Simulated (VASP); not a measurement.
Here is a VASP 6.6.1 calculation.

File INCAR:

```
SYSTEM = PrZn
ALGO     = Fast           ! electronic algorithm
EDIFF    = 1E-6           ! SCF threshold, eV
ENCUT    = 520            ! plane-wave cutoff, eV
GGA      = PE             ! functional
ISIF     = 2              ! what is computed and relaxed
ISMEAR   = 0              ! smearing method
ISPIN    = 2              ! spin polarisation
LASPH    = .True.         ! aspherical terms in the spheres
LCHARG   = .True.         ! write CHGCAR
LELF     = .True.         ! ELF
LMAXMIX  = 6              ! l up to which the mixer works
LORBIT   = 11             ! projections on sites
LREAL    = .False.        ! projectors in reciprocal space
LVHAR    = .True.       
LWAVE    = .False.        ! write WAVECAR
MAGMOM   = 2 0            ! initial moments
NBANDS   = 24             ! bands
NELM     = 150            ! most SCF steps
PREC     = Accurate       ! precision mode
SIGMA    = 0.05           ! smearing width, eV
```

Contents of KPOINTS:

```
k-points
0
Gamma
  10 10 10
  0 0 0
```

The input POSCAR:

```
PrZn
1.0
    3.6902188211      0.0000000000      0.0000000000
    0.0000000000      3.6902188211      0.0000000000
    0.0000000000      0.0000000000      3.6902188211
Pr Zn
1 1
Direct
    0.0000000000      0.0000000000      0.0000000000
    0.5000000000      0.5000000000      0.5000000000
```

Potentials or basis: VASP PAW PBE potentials, release 64 (Pr, Zn).

Command:

```console
$ cat potpaw_PBE.64/Pr/POTCAR potpaw_PBE.64/Zn/POTCAR > POTCAR
$ mpirun -np 1 vasp_std > vasp.out
```

(1) Estimate the site moments.

(2) Predict the net moment.

## Answers

(1) Pr +2.19; Zn +0.03 μB.

(2) 2.72 μB per cell.

Caveat: the magnetic or orbital state may not be the lowest.

The PBE single point behind this (2 atoms in its input) took 5.8 min on one MPI rank of Intel Xeon Platinum 8259CL (Skylake/Cascade Lake). The host was shared with other jobs.
